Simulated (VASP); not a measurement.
Given:

```cif
data_Na2S
_chemical_formula_sum 'Na2 S1'
_space_group_name_H-M_alt 'P 1'
_space_group_IT_number 1
_cell_length_a 4.59548
_cell_length_b 4.59548
_cell_length_c 4.59548
_cell_angle_alpha 60.000
_cell_angle_beta 60.000
_cell_angle_gamma 60.000
loop_
_space_group_symop_operation_xyz
  'x, y, z'
loop_
_atom_site_label
_atom_site_type_symbol
_atom_site_fract_x
_atom_site_fract_y
_atom_site_fract_z
_atom_site_occupancy
Na1 Na 0.25000 0.25000 0.25000 1
Na2 Na 0.75000 0.75000 0.75000 1
S1 S 0.00000 0.00000 0.00000 1
```

The numbers are results of PBEsol GGA, VASP's PBE PAW potentials (set 64) (plane waves; VASP), not measurements. Numerical set-up: 480 eV cut-off, 6×6×6 Γ-centred mesh, Gaussian smearing of 0.050 eV, potentials Na_pv S.

Each relaxation starts from this cell; other phases were not tried.

**Question.** The cell is relaxed at 15 GPa. What happens?

**Answer.** The volume per atom goes from 22.87 to 17.37 Å³ (-24.0 %), and the conventional cubic cell (the one given above is primitive) becomes a = b = c = 5.9296 Å, α = β = γ = 90.00°, space group Fm-3m. The gap on the mesh goes from 2.43 to 3.45 eV.

**Question.** The cell is relaxed at 20 GPa. What happens?

**Answer.** The volume per atom goes from 22.87 to 16.49 Å³ (-27.9 %), and the conventional cubic cell becomes a = 5.8271 Å, b = 5.8271 Å, c = 5.8271 Å, α = 90.00°, β = 90.00°, γ = 90.00°, space group Fm-3m. The gap on the mesh goes from 2.43 to 3.68 eV.

Failed runs are left out, and for metals the shear rows, which the mesh's noise covers.

The compound is Na2S in the antifluorite structure.
